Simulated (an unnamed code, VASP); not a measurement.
# HC8 (armchair C ribbon N=16 H edges): VASP beside the unnamed code

Aim: how closely do two programs agree when they are given the same cell, functional and k mesh? The cell is taken from a series of runs on this material, whose earlier steps may have relaxed, scaled, displaced or heated it; both programs get it as it stands. Other levels of theory on this material are compared in a session of their own.

Method: plane waves, with VASP 6.6.1 beside it; LDA and PBEsol, in the unnamed code.

## (1) Set-up

The cell holds 36 atoms: 32 C and 4 H. Cell: a = 27.300 Å, b = 7.000 Å, c = 4.284 Å, α = 90.0°, β = 90.0°, γ = 90.0°. Vacuum lies along a and b. The structure's axis is c.

## (2) VASP: single point, LDA

With cell and atoms fixed, the geometry can't cause a difference; cores, projectors, grids and the points listed under the comparison can.

Lines of VASP's logs that name or quote its potential files are left out.

The input, INCAR:

```
SYSTEM = HC8
PREC = Accurate
ENCUT = 520
EDIFF = 1E-06
NELM = 120
ISMEAR = -1
SIGMA = 0.05
LREAL = Auto
ALGO = Normal
GGA = PW92
NBANDS = 92
LORBIT = 11
LWAVE = .FALSE.
LCHARG = .FALSE.
ISIF = 2
LASPH = .TRUE.
GGA_COMPAT = .FALSE.
EFERMI = MIDGAP
KPAR = 4
```

The input, POSCAR:

```
HC8
1.0
   27.3000000000      0.0000000000      0.0000000000
    0.0000000000      7.0000000000      0.0000000000
    0.0000000000      0.0000000000      4.2839042212
C H
32 4
Direct
    0.1622904930      0.5000000000      0.0068229870
    0.2515190080      0.5000000000      0.9998336170
    0.3419945550      0.5000000000      0.9997693220
    0.4322828660      0.5000000000      0.0004122010
    0.5225462290      0.5000000000      0.9999541175
    0.6129284890      0.5000000000      0.0000013525
    0.7031290000      0.5000000000      0.0007204065
    0.7935503270      0.5000000000      0.9989155385
    0.1622904930      0.5000000000      0.3265103460
    0.2515190080      0.5000000000      0.3334997160
    0.3419945550      0.5000000000      0.3335640110
    0.4322828660      0.5000000000      0.3329211320
    0.5225462290      0.5000000000      0.3333792155
    0.6129284890      0.5000000000      0.3333319805
    0.7031290000      0.5000000000      0.3326129265
    0.7935503270      0.5000000000      0.3344177945
    0.2064496730      0.5000000000      0.4989155385
    0.2968710000      0.5000000000      0.5007204065
    0.3870715110      0.5000000000      0.5000013525
    0.4774537710      0.5000000000      0.4999541175
    0.5677171340      0.5000000000      0.5004122010
    0.6580054450      0.5000000000      0.4997693220
    0.7484809920      0.5000000000      0.4998336170
    0.8377095070      0.5000000000      0.5068229870
    0.2064496730      0.5000000000      0.8344177945
    0.2968710000      0.5000000000      0.8326129265
    0.3870715110      0.5000000000      0.8333319805
    0.4774537710      0.5000000000      0.8333792155
    0.5677171340      0.5000000000      0.8329211320
    0.6580054450      0.5000000000      0.8335640110
    0.7484809920      0.5000000000      0.8334997160
    0.8377095070      0.5000000000      0.8265103460
    0.8727791690      0.5000000000      0.3865293150
    0.1272208310      0.5000000000      0.4468040180
    0.1272208310      0.5000000000      0.8865293150
    0.8727791690      0.5000000000      0.9468040180
```

The input, KPOINTS:

```
Automatic mesh
0
Gamma
1 1 15
0 0 0
```

PAW data sets: C and H (LDA family, release 64).

Launch:

```sh
$ mpirun -np 4 vasp_std
```

Numbers of over 12 decimals in the logs are rounded to 6 here.

The program printed:

```text
[banner, memory and clock lines left out]
running    4 mpi-ranks, on    1 nodes
[...]
|                                                                             |
|               ----> ADVICE to this user running VASP <----                  |
|                                                                             |
|     You enforced a specific xc type in the INCAR file but a different       |
|     [... a line on the potential file left out ...]
|     I HOPE YOU KNOW WHAT YOU ARE DOING!                                     |
|                                                                             |

 LDA part: xc-table for (Slater(with rela. corr.)+PW92), standard interpolation
 POSCAR, INCAR and KPOINTS ok, starting setup
[...]
entering main loop
       N       E                     dE             d eps       ncg     rms          rms(c)
DAV:   1     0.956485669842E+03    0.95649E+03   -0.55342E+04  1480   0.117E+03
DAV:   2    -0.209223815590E+03   -0.11657E+04   -0.11116E+04  2064   0.279E+02
DAV:   3    -0.357604833689E+03   -0.14838E+03   -0.14748E+03  1768   0.103E+02
DAV:   4    -0.362151886876E+03   -0.45471E+01   -0.45350E+01  1928   0.218E+01
[...]
DAV:  21    -0.336141835410E+03   -0.28793E-05   -0.27351E-07  1128   0.157E-03    0.370E-04
DAV:  22    -0.336141837536E+03   -0.21266E-05   -0.15588E-07  1100   0.954E-04    0.223E-04
DAV:  23    -0.336141838098E+03   -0.56200E-06   -0.47029E-08  1032   0.518E-04
   1 F= -.33614184E+03 E0= -.33614179E+03  d E =-.105302E-03
```

From OUTCAR (step 2):

```text
  Total      -16.7207801      0.2693101    -18.7305057      0.0000000     -0.0000000      0.0000000
  in kB      -32.7240221      0.5270633    -36.6572300      0.0000000     -0.0000000      0.0000000
  external PRESSURE =     -22.9513963 kB  Pullay stress =       0.0000000 kB

 POSITION                                       TOTAL-FORCE (eV/Angst)
 -----------------------------------------------------------------------------------
      4.43053      3.50000      0.02923         0.545637     -0.000000      0.258007
      6.86647      3.50000      4.28319        -0.000100      0.000000     -0.002140
      9.33645      3.50000      4.28292         0.002566     -0.000000     -0.003223
     11.80132      3.50000      0.00177        -0.002056      0.000000      0.005596
     14.26551      3.50000      4.28371        -0.003964      0.000000      0.000247
     16.73295      3.50000      0.00001         0.001991     -0.000000      0.001205
     19.19542      3.50000      0.00309         0.000988     -0.000000      0.001562
     21.66392      3.50000      4.27926        -0.024771     -0.000000     -0.030862
      4.43053      3.50000      1.39874         0.545637     -0.000000     -0.258007
      6.86647      3.50000      1.42868        -0.000100     -0.000000      0.002140
      9.33645      3.50000      1.42896         0.002566     -0.000000      0.003223
     11.80132      3.50000      1.42620        -0.002056     -0.000000     -0.005596
     14.26551      3.50000      1.42816        -0.003964      0.000000     -0.000247
     16.73295      3.50000      1.42796         0.001991     -0.000000     -0.001205
[...]
-----------------------------------------------------------------------------------
    total drift:                               -0.000000     -0.000000      0.000172

  FREE ENERGIE OF THE ION-ELECTRON SYSTEM (eV)
  ---------------------------------------------------
  free  energy   TOTEN  =      -336.1418380981 eV

  energy  without entropy=     -336.1417327961  energy(sigma->0) =     -336.14178545

[... 3 further parts left out ...]
[key lines of the parts left out:]
E-fermi :  -1.0951
```

## (3) the unnamed code: single point, LDA

The unnamed code runs on its default PAW (the set named soft_2) files.

The same cell, functional (in two slightly different forms), mesh and smearing now go to the unnamed code, which takes its cutoff from its data sets.

The input, input.yaml:

```yaml
crystal:
  lattice:
    - [27.3, 0.0, 0.0]
    - [0.0, 7.0, 0.0]
    - [0.0, 0.0, 4.2839042212]
  atoms:
    - { symbol: C, position: [0.162290493, 0.5, 0.006822987] }
    - { symbol: C, position: [0.251519008, 0.5, 0.999833617] }
    - { symbol: C, position: [0.341994555, 0.5, 0.999769322] }
    - { symbol: C, position: [0.432282866, 0.5, 0.000412201] }
    - { symbol: C, position: [0.522546229, 0.5, 0.999954118] }
    - { symbol: C, position: [0.612928489, 0.5, 1.353e-06] }
    - { symbol: C, position: [0.703129, 0.5, 0.000720407] }
    - { symbol: C, position: [0.793550327, 0.5, 0.998915539] }
    - { symbol: C, position: [0.162290493, 0.5, 0.326510346] }
    - { symbol: C, position: [0.251519008, 0.5, 0.333499716] }
    - { symbol: C, position: [0.341994555, 0.5, 0.333564011] }
    - { symbol: C, position: [0.432282866, 0.5, 0.332921132] }
    - { symbol: C, position: [0.522546229, 0.5, 0.333379216] }
    - { symbol: C, position: [0.612928489, 0.5, 0.333331981] }
    - { symbol: C, position: [0.703129, 0.5, 0.332612927] }
    - { symbol: C, position: [0.793550327, 0.5, 0.334417795] }
    - { symbol: H, position: [0.872779169, 0.5, 0.386529315] }
    - { symbol: H, position: [0.127220831, 0.5, 0.446804018] }
    - { symbol: C, position: [0.206449673, 0.5, 0.498915539] }
    - { symbol: C, position: [0.296871, 0.5, 0.500720407] }
    - { symbol: C, position: [0.387071511, 0.5, 0.500001353] }
    - { symbol: C, position: [0.477453771, 0.5, 0.499954118] }
    - { symbol: C, position: [0.567717134, 0.5, 0.500412201] }
    - { symbol: C, position: [0.658005445, 0.5, 0.499769322] }
    - { symbol: C, position: [0.748480992, 0.5, 0.499833617] }
    - { symbol: C, position: [0.837709507, 0.5, 0.506822987] }
    - { symbol: C, position: [0.206449673, 0.5, 0.834417795] }
    - { symbol: C, position: [0.296871, 0.5, 0.832612927] }
    - { symbol: C, position: [0.387071511, 0.5, 0.833331981] }
    - { symbol: C, position: [0.477453771, 0.5, 0.833379216] }
    - { symbol: C, position: [0.567717134, 0.5, 0.832921132] }
    - { symbol: C, position: [0.658005445, 0.5, 0.833564011] }
    - { symbol: C, position: [0.748480992, 0.5, 0.833499716] }
    - { symbol: C, position: [0.837709507, 0.5, 0.826510346] }
    - { symbol: H, position: [0.127220831, 0.5, 0.886529315] }
    - { symbol: H, position: [0.872779169, 0.5, 0.946804018] }
kpoints:
  mp_grid: { grid: [1, 1, 15] }
  band_path: { path: ["Γ", Z], npoints: 50 }
scf:
  occupations: { method: fermi_dirac, width: 0.05 }
hamiltonian:
  xc: lda
```

Launch:

```sh
$ dft run input.yaml --threads 4 --pin off --max-ram 16384MiB --backend cpu --events-out ev --progress --plain --runs-dir out
```

The program printed:

```text
Engine: dft, x86_64-unknown-linux-gnu
Pseudopotentials: kind: paw
Pseudopotential: C, paw, valence charge 4, recommended cutoff 420 eV (normal), C.paw
Pseudopotential: H, paw, valence charge 1, recommended cutoff 420 eV (normal), H.paw
Functional definition: SPW92
  exchange = slater_x
  correlation = pw_c
Crystal: 36 atoms, lattice volume = 818.654 Å³
Basis set: ecut = 420 eV, 16019 PW (Γ)
Bands: 102, of which v1, the nominal top of the filled ones, is band 66 counted from 1 (65 counted from 0)
Symmetry: 8 space group operations
Space group: Pmma (ITA 51), of the structure as read, at distance tolerance 9.4e-5 Å
k-points: 8 of 15
Non-local potential: C, projectors of the file, l = 0: 2, l = 1: 2, l = 2: 1
Non-local potential: H, projectors of the file, l = 0: 2, l = 1: 1
PAW form: soft (Blöchl's): semilocal exchange-correlation on the pseudo side does not see the compensation charge
PAW frozen core: C, regenerated for the run's functional, and the local potential with it (the file was generated under x = pbe(κ = 0.804, μ = 0.219515), c = pbe(β = 0.066725))
PAW one-centre angular grid: C, 110 points (default); XC on 64 Gauss nodes
PAW one-centre angular grid: H, 110 points (default); XC on 64 Gauss nodes
Initial density: superposition of atomic densities (neutral atoms: chi_scale 0, normalization atom), corrected by the library's trained network
Initial wavefunctions: pseudopotential atomic-orbital guess
Functional: x = slater, c = lda
SCF iter   1: F=—  HF=-7836.102787 eV  |F-HF|=—  |Δ(HF+E_count)|=         —  Δρ=4.63e-3  dr2=2.08e-1  ethr=1.77e-3  ⟨swp⟩=10.2  Hψ=4869  notcnv=0  defer=152
preconditioner: auto → Resta (q_TF=auto, 2.013 Å⁻¹)  ε∞=2.1  [insulator: Δε(μ)=0.703 eV  Ē_g=14.372 eV  σ=0.050 eV  W_gap=1.00  n_scr=118 (ndim 8)  ℏωp=14.9 eV  f_vac=0.577  D(μ)=0.01/eV (n_scr^D=0)  ε∞_Penn≈2.1  vacuum switching on, ρ_ref=1.5e-2 e/Å³]
SCF iter   2: F=—  HF=-7836.082221 eV  |F-HF|=—  |Δ(HF+E_count)|=   2.06e-2  Δρ=2.65e-3  dr2=1.19e-1  ethr=1.58e-4  ⟨swp⟩=2.0  Hψ=1300  notcnv=0  defer=225
SCF iter   3: F=—  HF=-7836.073460 eV  |F-HF|=—  |Δ(HF+E_count)|=   8.76e-3  Δρ=1.55e-3  dr2=4.81e-2  ethr=9.04e-5  ⟨swp⟩=2.0  Hψ=909  notcnv=0  defer=225
SCF iter   4: F=—  HF=-7836.069522 eV  |F-HF|=—  |Δ(HF+E_count)|=   3.94e-3  Δρ=8.11e-4  dr2=6.41e-3  ethr=3.64e-5  ⟨swp⟩=1.2  Hψ=951  notcnv=0  defer=228
SCF iter   5: F=—  HF=-7836.070157 eV  |F-HF|=—  |Δ(HF+E_count)|=   6.36e-4  Δρ=2.86e-4  dr2=5.36e-4  ethr=4.85e-6  ⟨swp⟩=2.1  Hψ=904  notcnv=0  defer=228
SCF iter   6: F=—  HF=-7836.070713 eV  |F-HF|=—  |Δ(HF+E_count)|=   5.55e-4  Δρ=7.29e-5  dr2=3.96e-5  ethr=4.06e-7  ⟨swp⟩=2.1  Hψ=1030  notcnv=0  defer=228
SCF iter   7: F=—  HF=-7836.070921 eV  |F-HF|=—  |Δ(HF+E_count)|=   2.09e-4  Δρ=1.96e-5  dr2=3.94e-6  ethr=3.00e-8  ⟨swp⟩=3.0  Hψ=1179  notcnv=0  defer=228
SCF iter   8: F=—  HF=-7836.070923 eV  |F-HF|=—  |Δ(HF+E_count)|=   1.89e-6  Δρ=5.18e-6  dr2=2.54e-7  ethr=2.98e-9  ⟨swp⟩=2.0  Hψ=874  notcnv=0  defer=228
SCF iter   9: F=-7836.070923 eV  HF=-7836.070923 eV  |F-HF|=1.44e-8  |Δ(HF+E_count)|=   2.37e-7  Δρ=2.14e-6  dr2=5.47e-8  ethr=7.58e-11  ⟨swp⟩=26.6  Hψ=6264  notcnv=0
SCF 1 converged in 9 iterations: F = -7836.070923 eV  dr2 = 5.47e-8
  greatest PAW one-centre occupation: 0.671 electrons in one spin orbital (limit 2), on the C atom at site 25 (counted from 0), in its partial waves of l = 0
NSCF: frozen V_eff on 51 k-points
SCF converged after 9 iterations
Free energy (F): -7836.070923 eV
Harris-Foulkes:  -7836.070923 eV  (|F-HF|=1.44e-8)
Internal energy: -7836.070818 eV  (E = F + TS)
E sigma→0 (E₀):  -7836.070871 eV
Entropy (-TS):   -0.000105 eV (-0.003 meV/atom)
Fermi energy:    -0.347735 eV
--- Per-component energies (eV) ---
  E_band       = -1223.455133
  E_kinetic    = 2955.119905
  E_local      = -30109.887310  (includes V_loc(G=0)·N_el)
  E_nonlocal   = 914.794797
  E_hartree    = 13596.449964
  E_xc         = -1549.919291
  E_vxc        = -1928.799681  (∫ρ·V_xc dr)
  E_paw        = -2942.155779  (= ΣΔE_a)
  E_vpaw       = -247.561115  (= ΣTr[D̂ρ^β])
  E_aug_tail   = -0.005042  (compensation charges beyond the density's cutoff)
  E_ewald      = 9297.521298
  E_core_change = 2.010640  (= ΣΔE_core)
  E_smearing   = -0.000105  (= −TS)
  E_closure    = 0.000000  (closes the sum)
  Σ components = -7836.070923   (vs F -7836.070923, Δ=0.00e0)
--- Band table (eV; the first three rows and the last of 8) ---
  k-point 0: bands = [... 62 lower, -1.6312, -1.4866, -0.8266, -0.7005, 0.0070, 0.1134, 0.6831, 0.9455, ... 32 higher]
  k-point 1: bands = [... 62 lower, -1.7007, -1.6669, -1.1347, -0.9437, 0.2331, 0.4196, 0.9098, 0.9514, ... 32 higher]
  k-point 2: bands = [... 62 lower, -2.1802, -1.7818, -1.6693, -1.3816, 0.6232, 0.9516, 0.9815, 1.4276, ... 32 higher]
  k-point 7: bands = [... 62 lower, -3.3849, -3.1010, -2.8482, -2.7304, 1.3830, 1.5178, 1.8823, 2.2162, ... 32 higher]
```

Run time: 59 s. Hardware: 4 threads of Intel Xeon Platinum 8259CL at 2.50GHz (Skylake/Cascade Lake), shared host; peak memory 3.1 GiB.

Reading the cycles: dr2 is the Hartree energy of the density residual (eV), the measure of convergence; HF is the Harris–Foulkes estimate of the energy, which meets the free energy F at convergence.

## (4) Differences

Known differences besides the potentials themselves: the cutoff is 420 eV in the unnamed code and 520 eV in VASP (PREC = Accurate, projectors in real space); VASP's log shows a relativistic correction to its local exchange, the unnamed code's none. Total energies have different zeros and are not compared.

Both answers:

```
              quantity  unnamed  VASP  difference
gap on the k mesh (eV)   0.707  0.708       0.000
```

A gap on the mesh is an upper bound, since the band edges may lie between its points.

## (5) the unnamed code: single point, PBEsol

A single point takes one fixed geometry, so differences don't come from the geometry; what else differs is listed under the comparison.

The cell is taken from a series of runs on this material, whose earlier steps may have relaxed, scaled, displaced or heated it; both programs get it as it stands.

Changes to input.yaml since step 3:

```diff
@@ -48,2 +48,2 @@
 hamiltonian:
-  xc: lda
+  xc: pbesol
```

The program printed:

```text
[...]
Crystal: 36 atoms, lattice volume = 818.654 Å³
Basis set: ecut = 420 eV, 16019 PW (Γ)
Bands: 102, of which v1, the nominal top of the filled ones, is band 66 counted from 1 (65 counted from 0)
Symmetry: 8 space group operations
[...]
k-points: 8 of 15
[...]
--- Band table (eV; the first three rows and the last of 8) ---
  k-point 0: bands = [... 62 lower, -1.4284, -1.2868, -0.6240, -0.4953, 0.2138, 0.3224, 0.8968, 1.1573, ... 32 higher]
  k-point 1: bands = [... 62 lower, -1.5008, -1.4647, -0.9326, -0.7404, 0.4423, 0.6297, 1.1239, 1.1644, ... 32 higher]
  k-point 2: bands = [... 62 lower, -1.9805, -1.5812, -1.4682, -1.1803, 0.8364, 1.1645, 1.1978, 1.6436, ... 32 higher]
  k-point 7: bands = [... 62 lower, -3.1875, -2.9043, -2.6517, -2.5343, 1.6149, 1.7493, 2.1154, 2.4497, ... 32 higher]
[key lines of the parts left out:]
SCF converged after 9 iterations
Free energy (F): -7956.000966 eV
Fermi energy:    -0.141739 eV
```

Run time: 64 s. Hardware: 4 threads of Intel Xeon Platinum 8259CL at 2.50GHz (Skylake/Cascade Lake), shared host; peak memory 3.1 GiB.

## (6) VASP: single point, PBEsol

The same cell, functional, mesh and smearing now go to VASP, with its own data sets.

Changes to INCAR since step 2:

```diff
@@ -9,3 +9,3 @@
 ALGO = Normal
-GGA = PW92
+GGA = PS
 NBANDS = 92
```

POSCAR is that of step 2.

KPOINTS is that of step 2.

The projector-augmented-wave data sets are C and H (PBE family, release 64).

Launch:

```sh
$ mpirun -np 4 vasp_std
```

The program printed:

```text
[banner, memory and clock lines left out]
running    4 mpi-ranks, on    1 nodes
[...]
[... a notice as in an earlier step ...]

 LDA part: xc-table for (Slater+PW92), standard interpolation
 POSCAR, INCAR and KPOINTS ok, starting setup
[...]
entering main loop
       N       E                     dE             d eps       ncg     rms          rms(c)
DAV:   1     0.975970646539E+03    0.97597E+03   -0.55270E+04  1480   0.117E+03
DAV:   2    -0.190514984170E+03   -0.11665E+04   -0.11140E+04  2080   0.279E+02
DAV:   3    -0.339402219849E+03   -0.14889E+03   -0.14799E+03  1776   0.102E+02
DAV:   4    -0.343749576643E+03   -0.43474E+01   -0.43360E+01  1904   0.209E+01
[...]
DAV:  21    -0.321163209812E+03   -0.22363E-05   -0.19050E-07  1104   0.131E-03    0.322E-04
DAV:  22    -0.321163211639E+03   -0.18264E-05   -0.11637E-07  1104   0.832E-04    0.155E-04
DAV:  23    -0.321163212208E+03   -0.56969E-06   -0.41080E-08  1052   0.455E-04
   1 F= -.32116321E+03 E0= -.32116316E+03  d E =-.103113E-03
```

Parts of OUTCAR (step 6):

```text
  Total       -4.1932840      0.3082138     -5.1432442      0.0000000     -0.0000000      0.0000000
  in kB       -8.2066217      0.6032012    -10.0657766      0.0000000     -0.0000000      0.0000000
  external PRESSURE =      -5.8897324 kB  Pullay stress =       0.0000000 kB

 POSITION                                       TOTAL-FORCE (eV/Angst)
 -----------------------------------------------------------------------------------
      4.43053      3.50000      0.02923         0.230656      0.000000      0.072705
      6.86647      3.50000      4.28319         0.006754     -0.000000      0.003214
      9.33645      3.50000      4.28292         0.000276      0.000000      0.003338
     11.80132      3.50000      0.00177        -0.002855     -0.000000      0.005166
     14.26551      3.50000      4.28371        -0.001927      0.000000      0.004626
     16.73295      3.50000      0.00001        -0.001352     -0.000000      0.005095
     19.19542      3.50000      0.00309         0.004893      0.000000     -0.002074
     21.66392      3.50000      4.27926        -0.014161      0.000000     -0.000126
      4.43053      3.50000      1.39874         0.230656      0.000000     -0.072705
      6.86647      3.50000      1.42868         0.006754      0.000000     -0.003214
      9.33645      3.50000      1.42896         0.000276      0.000000     -0.003338
     11.80132      3.50000      1.42620        -0.002855      0.000000     -0.005166
     14.26551      3.50000      1.42816        -0.001927     -0.000000     -0.004626
     16.73295      3.50000      1.42796        -0.001352      0.000000     -0.005095
[...]
-----------------------------------------------------------------------------------
    total drift:                               -0.000000     -0.000000      0.000154

  FREE ENERGIE OF THE ION-ELECTRON SYSTEM (eV)
  ---------------------------------------------------
  free  energy   TOTEN  =      -321.1632122083 eV

  energy  without entropy=     -321.1631090953  energy(sigma->0) =     -321.16316065

[... 2 parts as in an earlier step ...]

[... 1 further part left out ...]
[key lines of the parts left out:]
E-fermi :  -0.9464
```

## (7) Comparison

What differs besides the data sets and the points named for the pairs above, as far as they apply: the unnamed code makes its cores anew for this functional, VASP keeps those of its PBE data sets. Total energies have different zeros and are not compared.

The two programs side by side:

```
              quantity  unnamed  VASP  difference
gap on the k mesh (eV)   0.709  0.709       0.000
```

A gap on the mesh is an upper bound, since the band edges may lie between its points.

## (8) What came out

```yaml
difference_in_gap_on_the_k_mesh_single_point_lda: -1.3e-4 eV
difference_in_gap_on_the_k_mesh_single_point_pbesol: -2.7e-4 eV
```

What this shows: The difference in gap on the k mesh is -2.7e-4 eV (single point, PBEsol), within the 0.08 eV picked in this series as the mark of a large difference. 5 further pairs of this series are not shown here. How closely two codes agree says nothing of how well the functional describes the real material.

[Lines on the potential files, build, host, timing and source positions are cut from VASP's logs without a mark.]

[Logs are printed without paths, hosts, clocks, repeated set-up lines and the standing remarks that a program may print on its own settings, such as how far it seeks lower states.]

[Hosts, paths, dates, database ids (printed as entryN), source tags and the programs' standing remarks are cut or masked in the printed files.]

[VASP runs that did not converge can be left out without a line of their own.]
